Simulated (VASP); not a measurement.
# Adsorption sites of N on Ta(100), part 6 of 6

Which site of Ta(100) does N prefer, and what does it do to the work function?

VASP 6.6.1, plane waves and PAW; the level of theory is named at each step.

So far. Step 8 (Potential and states with the adsorbate, site ontop): The vacuum level lies 5.43 eV above the Fermi level at the upper face; the two faces differ by 1.38 eV, the step that the slab's dipole of 0.335 e·Å makes. Step 9 (Relaxing the adsorbate, site hollow): The run ended after 15 ionic steps, 2.292 eV below its first step, once the forces on the free atoms met EDIFFG = -0.03.

### Step 10. Potential and states with the adsorbate, site hollow

Level of this step: PBE; plane waves and PAW (Ta, N) (VASP).

Contents of INCAR:

```
SYSTEM = Ta16N
PREC = Normal
ENCUT = 440
EDIFF = 1E-06
NELM = 120
ISMEAR = 1
SIGMA = 0.15
LREAL = Auto
ALGO = Fast
GGA = PE
NBANDS = 59
LASPH = .TRUE.
LORBIT = 11
LWAVE = .FALSE.
LCHARG = .FALSE.
KPAR = 2
NCORE = 2
IDIPOL = 3
LDIPOL = .TRUE.
DIPOL = 0.5 0.5 0.507
LVHAR = .TRUE.
LVACPOTAV = .TRUE.
NEDOS = 1500
```

Contents of POSCAR:

```
Ta16N
1.0
    6.6200000000      0.0000000000      0.0000000000
    0.0000000000      6.6200000000      0.0000000000
    0.0000000000      0.0000000000     19.9650000000
Ta N
16 1
Selective dynamics
Direct
    0.2500000000      0.2500000000      0.3756574000  F F F
    0.7500000000      0.2500000000      0.3756574000  F F F
    0.2500000000      0.7500000000      0.3756574000  F F F
    0.7500000000      0.7500000000      0.3756574000  F F F
    0.0000000000      0.0000000000      0.4585524700  F F F
    0.5000000000      0.0000000000      0.4585524700  F F F
    0.0000000000      0.5000000000      0.4585524700  F F F
    0.5000000000      0.5000000000      0.4585524700  F F F
    0.2500000000      0.2500000000      0.5292056750  T T T
    0.7500000000      0.2500000000      0.5417874684  T T T
    0.2500000000      0.7500000000      0.5417874684  T T T
    0.7500000000      0.7500000000      0.5442475182  T T T
    0.0199671254      0.0199671254      0.6190768165  T T T
    0.4800328746      0.0199671254      0.6190768165  T T T
    0.0199671254      0.4800328746      0.6190768165  T T T
    0.4800328746      0.4800328746      0.6190768165  T T T
    0.2500000000      0.2500000000      0.6416664451  T T T
```

Contents of KPOINTS:

```
Automatic mesh
0
Gamma
4 4 1
0 0 0
```

PAW data sets: Ta and N (PBE family, release 64).

On the command line:

```sh
$ mpirun -np 4 vasp_std
```

The program printed:

```text
[... set-up lines as in an earlier step ...]
 entering main loop
       N       E                     dE             d eps       ncg     rms          rms(c)
DAV:   1     0.342502939033E+03    0.34250E+03   -0.25796E+04   708   0.943E+02
DAV:   2    -0.135897348504E+03   -0.47840E+03   -0.44898E+03  1048   0.178E+02
DAV:   3    -0.205491513669E+03   -0.69594E+02   -0.67624E+02   914   0.724E+01
DAV:   4    -0.210606000849E+03   -0.51145E+01   -0.50057E+01  1160   0.182E+01
[...]
RMM:  28    -0.186219163423E+03   -0.71049E-05   -0.72528E-07   473   0.154E-03    0.446E-04
RMM:  29    -0.186219167065E+03   -0.36421E-05   -0.80940E-07   457   0.138E-03    0.259E-04
RMM:  30    -0.186219167666E+03   -0.60058E-06   -0.29241E-07   334   0.106E-03
 [... a notice as in an earlier step ...]

   1 F= -.18621917E+03 E0= -.18622801E+03  d E =0.265137E-01
```

Elapsed: 1.9 min, on 4 MPI ranks of AMD EPYC 7R43, shared host; peak memory 1.1 GiB.

Parts of OUTCAR (step 10):

```text
  Total      -24.2524478    -24.2524478     -7.1509331      0.0000000      0.0000000      0.0000000
  in kB      -44.4100097    -44.4100097    -13.0944725      0.0000000      0.0000000      0.0000000
  external PRESSURE =     -33.9714973 kB  Pullay stress =       0.0000000 kB

 POSITION                                       TOTAL-FORCE (eV/Angst)
 -----------------------------------------------------------------------------------
      1.65500      1.65500      7.50000        -0.000000      0.000000      1.120444
      4.96500      1.65500      7.50000        -0.000000     -0.000000      0.889297
      1.65500      4.96500      7.50000        -0.000000      0.000000      0.889297
      4.96500      4.96500      7.50000        -0.000000     -0.000000      1.310748
      0.00000      0.00000      9.15500        -0.468738     -0.468738     -1.053989
      3.31000      0.00000      9.15500         0.468738     -0.468738     -1.053989
      0.00000      3.31000      9.15500        -0.468738      0.468738     -1.053989
      3.31000      3.31000      9.15500         0.468738      0.468738     -1.053989
      1.65500      1.65500     10.56559        -0.000000     -0.000000     -0.007195
      4.96500      1.65500     10.81679         0.000000      0.000000      0.007570
      1.65500      4.96500     10.81679        -0.000000      0.000000      0.007570
      4.96500      4.96500     10.86590        -0.000000      0.000000      0.000142
      0.13218      0.13218     12.35987         0.002167      0.002167     -0.003338
      3.17782      0.13218     12.35987        -0.002167      0.002167     -0.003338
[...]
-----------------------------------------------------------------------------------
    total drift:                                0.000000      0.000000      0.011486

  FREE ENERGIE OF THE ION-ELECTRON SYSTEM (eV)
  ---------------------------------------------------
  free  energy   TOTEN  =      -186.2191676660 eV

  energy  without entropy=     -186.2456814071  energy(sigma->0) =     -186.22800558

[... 2 parts as in an earlier step ...]

[... 1 further part left out ...]
[key lines of the parts left out:]
E-fermi :  -0.2880
```

Zero at the Fermi level. Table of planar average of the electrostatic potential by height:

```tsv
height (Å)	planar average of the electrostatic potential (eV)
0.0	3.74
0.5	4.02
1.0	4.02
1.5	4.02
2.0	4.02
2.5	4.02
3.0	4.02
3.5	4.01
4.0	4.00
4.5	3.95
5.0	3.80
5.5	3.39
6.0	2.25
6.5	-0.730
7.0	-4.72
7.5	-6.71
8.0	-6.02
8.5	-5.47
9.0	-6.29
9.5	-6.34
10.0	-5.92
10.5	-6.15
11.0	-6.18
11.5	-6.11
12.0	-6.85
12.5	-7.53
13.0	-4.78
13.5	0.304
14.0	2.60
14.5	3.30
15.0	3.52
15.5	3.58
16.0	3.61
16.5	3.61
17.0	3.62
17.5	3.62
18.0	3.62
18.5	3.62
19.0	3.62
19.5	3.62
```

The map of layer states is cut here 0.5 eV above the Fermi level, so it leaves out the states above that.

At the end the adsorbate's closest contact with the slab is N-Ta at 2.20 Å, 2.15 Å to the side of the slab's atom, and its lowest atom lies 0.45 Å above the highest atom of the slab.

The vacuum level lies 3.62 eV above the Fermi level at the upper face; the two faces differ by 0.41 eV, the step that the slab's dipole of -0.099 e·Å makes.

VASP counts the dipole in electrons times Å, so a positive number points the physical dipole along −c.

The program found no field-free point at its default tolerance, but its printed level agrees with the flat part of the planar average.

On this mesh the fine structure of the density of states is sampling noise, and high empty states may be cut by the number of bands.

### Step 11. Relaxing the adsorbate, site bridge

Contents of INCAR:

```
SYSTEM = Ta16N
PREC = Normal
ENCUT = 440
EDIFF = 1E-05
NELM = 120
ISMEAR = 1
SIGMA = 0.15
LREAL = Auto
ALGO = Fast
GGA = PE
NBANDS = 59
LASPH = .TRUE.
LORBIT = 11
LWAVE = .FALSE.
LCHARG = .FALSE.
KPAR = 2
NCORE = 2
IBRION = 2
NSW = 50
ISIF = 2
EDIFFG = -0.03
POTIM = 0.4
MAXMIX = 40
IDIPOL = 3
LDIPOL = .TRUE.
DIPOL = 0.5 0.5 0.509
```

Contents of POSCAR:

```
Ta16N
1.0
    6.6200000000      0.0000000000      0.0000000000
    0.0000000000      6.6200000000      0.0000000000
    0.0000000000      0.0000000000     19.9650000000
Ta N
16 1
Selective dynamics
Direct
    0.2500000000      0.2500000000      0.3756574000  F F F
    0.7500000000      0.2500000000      0.3756574000  F F F
    0.2500000000      0.7500000000      0.3756574000  F F F
    0.7500000000      0.7500000000      0.3756574000  F F F
    0.0000000000      0.0000000000      0.4585524700  F F F
    0.5000000000      0.0000000000      0.4585524700  F F F
    0.0000000000      0.5000000000      0.4585524700  F F F
    0.5000000000      0.5000000000      0.4585524700  F F F
    0.2500000000      0.2500000000      0.5409348600  T T T
    0.7500000000      0.2500000000      0.5409348600  T T T
    0.2500000000      0.7500000000      0.5409348600  T T T
    0.7500000000      0.7500000000      0.5409348600  T T T
    0.0000000000      0.0000000000      0.6148456000  T T T
    0.5000000000      0.0000000000      0.6148456000  T T T
    0.0000000000      0.5000000000      0.6148456000  T T T
    0.5000000000      0.5000000000      0.6148456000  T T T
    0.2500000000      0.0000000000      0.6849683100  T T T
```

KPOINTS is that of step 10.

On the command line:

```sh
$ mpirun -np 4 vasp_std
```

The program printed:

```text
[... set-up lines as in an earlier step ...]
 entering main loop
       N       E                     dE             d eps       ncg     rms          rms(c)
DAV:   1     0.335893414173E+03    0.33589E+03   -0.25872E+04  1070   0.944E+02
DAV:   2    -0.134088086188E+03   -0.46998E+03   -0.44010E+03  1572   0.177E+02
DAV:   3    -0.201291532400E+03   -0.67203E+02   -0.64631E+02  1297   0.697E+01
DAV:   4    -0.207093020339E+03   -0.58015E+01   -0.56268E+01  1812   0.189E+01
[...]
RMM:  25    -0.183249624783E+03   -0.29040E-04   -0.87169E-06   655   0.703E-03    0.348E-03
RMM:  26    -0.183249652358E+03   -0.27574E-04   -0.58072E-06   637   0.564E-03    0.251E-03
RMM:  27    -0.183249660397E+03   -0.80386E-05   -0.17898E-06   486   0.381E-03
   1 F= -.18324966E+03 E0= -.18325097E+03  d E =-.183250E+03
[... from here on, the cycles between the ionic steps are left out ...]
   2 F= -.18439296E+03 E0= -.18439262E+03  d E =-.114330E+01
   3 F= -.18440909E+03 E0= -.18440854E+03  d E =-.115943E+01
   4 F= -.18448832E+03 E0= -.18448864E+03  d E =-.792274E-01
   5 F= -.18455774E+03 E0= -.18455927E+03  d E =-.148642E+00
   6 F= -.18461438E+03 E0= -.18461538E+03  d E =-.566464E-01
   7 F= -.18462663E+03 E0= -.18462710E+03  d E =-.688931E-01
   8 F= -.18464548E+03 E0= -.18464559E+03  d E =-.188470E-01
   9 F= -.18464860E+03 E0= -.18464877E+03  d E =-.219680E-01
  10 F= -.18466346E+03 E0= -.18466440E+03  d E =-.148582E-01
  11 F= -.18466352E+03 E0= -.18466441E+03  d E =-.149207E-01
  12 F= -.18466972E+03 E0= -.18467093E+03  d E =-.620652E-02
  13 F= -.18467105E+03 E0= -.18467250E+03  d E =-.752791E-02
  14 F= -.18467271E+03 E0= -.18467401E+03  d E =-.166238E-02
  15 F= -.18467273E+03 E0= -.18467401E+03  d E =-.168277E-02
  16 F= -.18467352E+03 E0= -.18467441E+03  d E =-.795917E-03
  17 F= -.18467359E+03 E0= -.18467456E+03  d E =-.861318E-03
  18 F= -.18467377E+03 E0= -.18467467E+03  d E =-.175956E-03
 trial-energy change:   -0.000176  1 .order   -0.000173   -0.000324   -0.000022
 step:   1.4732(harm=  1.4732)  dis= 0.00247  next Energy=  -184.673763 (dE=-0.174E-03)
 reached required accuracy - stopping structural energy minimisation
```

The job ended after 14 min (4 MPI ranks; peak memory 1.5 GiB; 58 min of CPU time).

OUTCAR, selected parts (step 11):

```text
  Total      -22.2981335    -21.5881152     -6.9648772      0.0000000      0.0000000      0.0000000
  in kB      -40.8313557    -39.5312017    -12.7537750      0.0000000      0.0000000      0.0000000
  external PRESSURE =     -31.0387775 kB  Pullay stress =       0.0000000 kB

 POSITION                                       TOTAL-FORCE (eV/Angst)
 -----------------------------------------------------------------------------------
      1.65500      1.65500      7.50000        -0.000000     -0.188337      0.987698
      4.96500      1.65500      7.50000         0.000000     -0.183393      1.048074
      1.65500      4.96500      7.50000        -0.000000      0.188337      0.987698
      4.96500      4.96500      7.50000         0.000000      0.183393      1.048074
      0.00000      0.00000      9.15500        -0.343863      0.000000     -1.175220
      3.31000      0.00000      9.15500         0.343863      0.000000     -1.175220
      0.00000      3.31000      9.15500        -0.202959      0.000000     -0.854842
      3.31000      3.31000      9.15500         0.202959      0.000000     -0.854842
      1.65500      1.63733     10.74001         0.000000     -0.000838     -0.001248
      4.96500      1.64481     10.83268         0.000000     -0.006518     -0.007360
      1.65500      4.98267     10.74001        -0.000000      0.000838     -0.001248
      4.96500      4.97519     10.83268         0.000000      0.006518     -0.007360
      0.16313      6.62000     12.57486         0.001601      0.000000      0.008538
      3.14687      6.62000     12.57486        -0.001601      0.000000      0.008538
[...]
-----------------------------------------------------------------------------------
    total drift:                               -0.000000      0.000000      0.025256

  FREE ENERGIE OF THE ION-ELECTRON SYSTEM (eV)
  ---------------------------------------------------
  free  energy   TOTEN  =      -184.6737655110 eV

  energy  without entropy=     -184.6764828347  energy(sigma->0) =     -184.67467129

[... 2 parts as in an earlier step ...]

[... 2 further parts left out ...]
[key lines of the parts left out:]
E-fermi :  -0.5491
```

The run keeps the 4 symmetry operations of its start, so it cannot find a distortion of lower symmetry.

Relaxation path:

```tsv
step	energy less that of the first step (eV)	largest force (eV/Å)
1	0.0000	3.8573
2	-1.1433	0.9147
3	-1.1594	0.9896
4	-1.2387	0.8559
5	-1.3081	0.7059
6	-1.3647	0.4949
7	-1.3770	0.4552
8	-1.3958	0.7143
9	-1.3989	0.4396
10	-1.4138	0.1937
11	-1.4139	0.1779
12	-1.4201	0.0761
13	-1.4214	0.1143
14	-1.4230	0.0909
15	-1.4231	0.1024
16	-1.4239	0.0712
17	-1.4239	0.0369
18	-1.4241	0.0111
```

The atoms that moved most (Å):

```tsv
atom	dx	dy	dz	length
Ta13	0.163	0.000	0.299	0.341
Ta14	-0.163	0.000	0.299	0.341
N17	0.000	0.000	0.106	0.106
Ta15	0.057	0.000	-0.068	0.088
Ta16	-0.057	0.000	-0.068	0.088
Ta9	0.000	-0.018	-0.060	0.062
Ta11	0.000	0.018	-0.060	0.062
Ta10	0.000	-0.010	0.033	0.034
```

Final coordinates:

```cif
data_structure
_symmetry_space_group_name_H-M 'P 1'
_symmetry_Int_Tables_number 1
_cell_length_a 6.6200
_cell_length_b 6.6200
_cell_length_c 19.9650
_cell_angle_alpha 90.000
_cell_angle_beta 90.000
_cell_angle_gamma 90.000
_cell_volume 874.95
loop_
_atom_site_label
_atom_site_type_symbol
_atom_site_fract_x
_atom_site_fract_y
_atom_site_fract_z
_atom_site_occupancy
Ta1 Ta 0.25000 0.25000 0.37566 1
Ta2 Ta 0.75000 0.25000 0.37566 1
Ta3 Ta 0.25000 0.75000 0.37566 1
Ta4 Ta 0.75000 0.75000 0.37566 1
Ta5 Ta 0.00000 0.00000 0.45855 1
Ta6 Ta 0.50000 0.00000 0.45855 1
Ta7 Ta 0.00000 0.50000 0.45855 1
Ta8 Ta 0.50000 0.50000 0.45855 1
Ta9 Ta 0.25000 0.24733 0.53794 1
Ta10 Ta 0.75000 0.24846 0.54258 1
Ta11 Ta 0.25000 0.75267 0.53794 1
Ta12 Ta 0.75000 0.75154 0.54258 1
Ta13 Ta 0.02464 0.00000 0.62985 1
Ta14 Ta 0.47536 0.00000 0.62985 1
Ta15 Ta 0.00856 0.50000 0.61145 1
Ta16 Ta 0.49144 0.50000 0.61145 1
N17 N 0.25000 0.00000 0.69028 1
```

The run ended after 18 ionic steps, 1.424 eV below its first step, once the forces on the free atoms met EDIFFG = -0.03.

### Step 12. Potential and states with the adsorbate, site bridge

Contents of INCAR:

```
SYSTEM = Ta16N
PREC = Normal
ENCUT = 440
EDIFF = 1E-06
NELM = 120
ISMEAR = 1
SIGMA = 0.15
LREAL = Auto
ALGO = Fast
GGA = PE
NBANDS = 59
LASPH = .TRUE.
LORBIT = 11
LWAVE = .FALSE.
LCHARG = .FALSE.
KPAR = 2
NCORE = 2
IDIPOL = 3
LDIPOL = .TRUE.
DIPOL = 0.5 0.5 0.51
LVHAR = .TRUE.
LVACPOTAV = .TRUE.
NEDOS = 1500
```

Contents of POSCAR:

```
Ta16N
1.0
    6.6200000000      0.0000000000      0.0000000000
    0.0000000000      6.6200000000      0.0000000000
    0.0000000000      0.0000000000     19.9650000000
Ta N
16 1
Selective dynamics
Direct
    0.2500000000      0.2500000000      0.3756574000  F F F
    0.7500000000      0.2500000000      0.3756574000  F F F
    0.2500000000      0.7500000000      0.3756574000  F F F
    0.7500000000      0.7500000000      0.3756574000  F F F
    0.0000000000      0.0000000000      0.4585524700  F F F
    0.5000000000      0.0000000000      0.4585524700  F F F
    0.0000000000      0.5000000000      0.4585524700  F F F
    0.5000000000      0.5000000000      0.4585524700  F F F
    0.2500000000      0.2473306056      0.5379416896  T T T
    0.7500000000      0.2484609747      0.5425836169  T T T
    0.2500000000      0.7526693944      0.5379416896  T T T
    0.7500000000      0.7515390253      0.5425836169  T T T
    0.0246418189      0.0000000000      0.6298454723  T T T
    0.4753581811      0.0000000000      0.6298454723  T T T
    0.0085551034      0.5000000000      0.6114509558  T T T
    0.4914448966      0.5000000000      0.6114509558  T T T
    0.2500000000      0.0000000000      0.6902829894  T T T
```

KPOINTS is that of step 11.

On the command line:

```sh
$ mpirun -np 4 vasp_std
```

The program printed:

```text
[... set-up lines as in an earlier step ...]
 entering main loop
       N       E                     dE             d eps       ncg     rms          rms(c)
DAV:   1     0.335320928385E+03    0.33532E+03   -0.25871E+04  1070   0.944E+02
DAV:   2    -0.135092943973E+03   -0.47041E+03   -0.43912E+03  1580   0.177E+02
DAV:   3    -0.203744914674E+03   -0.68652E+02   -0.66504E+02  1305   0.709E+01
DAV:   4    -0.209279409280E+03   -0.55345E+01   -0.53803E+01  1740   0.186E+01
[...]
RMM:  28    -0.184673768145E+03   -0.29570E-05   -0.45696E-07   674   0.155E-03    0.386E-04
RMM:  29    -0.184673769516E+03   -0.13710E-05   -0.30999E-07   561   0.123E-03    0.340E-04
RMM:  30    -0.184673770081E+03   -0.56518E-06   -0.19993E-07   463   0.106E-03
 [... a notice as in an earlier step ...]

   1 F= -.18467377E+03 E0= -.18467469E+03  d E =0.277155E-02
```

Elapsed: 2.9 min, on 4 MPI ranks; peak memory 1.2 GiB.

OUTCAR, selected parts (step 12):

```text
  Total      -22.3051003    -21.5990449     -6.9450941      0.0000000      0.0000000      0.0000000
  in kB      -40.8441130    -39.5512156    -12.7175491      0.0000000      0.0000000      0.0000000
  external PRESSURE =     -31.0376259 kB  Pullay stress =       0.0000000 kB

 POSITION                                       TOTAL-FORCE (eV/Angst)
 -----------------------------------------------------------------------------------
      1.65500      1.65500      7.50000         0.000000     -0.187934      0.989460
      4.96500      1.65500      7.50000         0.000000     -0.183223      1.049918
      1.65500      4.96500      7.50000         0.000000      0.187934      0.989460
      4.96500      4.96500      7.50000         0.000000      0.183223      1.049918
      0.00000      0.00000      9.15500        -0.343752      0.000000     -1.176517
      3.31000      0.00000      9.15500         0.343752      0.000000     -1.176517
      0.00000      3.31000      9.15500        -0.202345      0.000000     -0.855669
      3.31000      3.31000      9.15500         0.202345      0.000000     -0.855669
      1.65500      1.63733     10.74001         0.000000      0.001679     -0.002072
      4.96500      1.64481     10.83268         0.000000     -0.006751     -0.007419
      1.65500      4.98267     10.74001         0.000000     -0.001679     -0.002072
      4.96500      4.97519     10.83268        -0.000000      0.006751     -0.007419
      0.16313      0.00000     12.57486         0.001200      0.000000      0.008471
      3.14687      0.00000     12.57486        -0.001200      0.000000      0.008471
[...]
-----------------------------------------------------------------------------------
    total drift:                                0.000000      0.000000      0.016939

  FREE ENERGIE OF THE ION-ELECTRON SYSTEM (eV)
  ---------------------------------------------------
  free  energy   TOTEN  =      -184.6737700814 eV

  energy  without entropy=     -184.6765416279  energy(sigma->0) =     -184.67469393

[... 2 parts as in an earlier step ...]

[... 1 further part left out ...]
[key lines of the parts left out:]
E-fermi :  -0.5518
```

The map of layer states is cut here 0.5 eV above the Fermi level, so it leaves out the states above that.

At the end the adsorbate's closest contact with the slab is N-Ta at 1.92 Å, 1.49 Å to the side of the slab's atom, and its lowest atom lies 1.21 Å above the highest atom of the slab.

The vacuum level lies 4.43 eV above the Fermi level at the upper face; the two faces differ by 0.38 eV, the step that the slab's dipole of 0.092 e·Å makes.

VASP counts the dipole in electrons times Å, so a positive number points the physical dipole along −c.

The program warns that it found no field-free vacuum at its default tolerance, so these levels carry more doubt.

On this mesh the fine structure of the density of states is sampling noise, and high empty states may be cut by the number of bands.

### Step 13. The sites side by side

This step: adsorption sites, PBE; plane waves and PAW (VASP 6.6.1).

This step runs nothing: it gathers the runs above.

The site's symmetry is kept, so a site may be a saddle point. All sites:

```tsv
site	adsorption energy (eV)	height over the top layer (Å)	shortest distance to the metal (Å)	bond in the molecule (Å)	change of the work function (eV)	sideways move (Å)
ontop	0.3775	2.001	1.767	-	1.647	0
hollow	-3.407	0.451	2.2	-	-0.1641	0
bridge	-1.853	1.39	1.919	-	0.6507	0
```

Each adsorption energy is the energy with the adsorbate less the clean slab (-174.509 eV) and the reference (-8.313 eV, half of N2).

### Step 14. Results

- ontop start: 0.38 eV
- hollow start: -3.41 eV
- bridge start: -1.85 eV

**Reading.** Among the starts that kept their site, N is lowest at the hollow site of Ta(100), at -3.41 eV against half of N2; bridge lies 1.55 eV higher and ontop lies 3.78 eV higher. At that site the work function falls by 0.16 eV from 3.78 eV. Symmetry was kept, so any start that stayed on its site may sit on a saddle point. The slab is thin, and zero-point and thermal parts are left out.

[Lines on the potential files, build, host, timing and source positions are cut from VASP's logs without a mark.]

[Logs are printed without paths, hosts, clocks, repeated set-up lines and the standing remarks that a program may print on its own settings, such as how far it seeks lower states.]

[Hosts, paths, dates, database ids (printed as entryN), source tags and the programs' standing remarks are cut or masked in the printed files.]

[Runs that stopped without an error message from VASP are left out.]

[In band tables of VASP the shares of atoms and orbitals are scaled to a sum of 1 inside the atoms' spheres.]
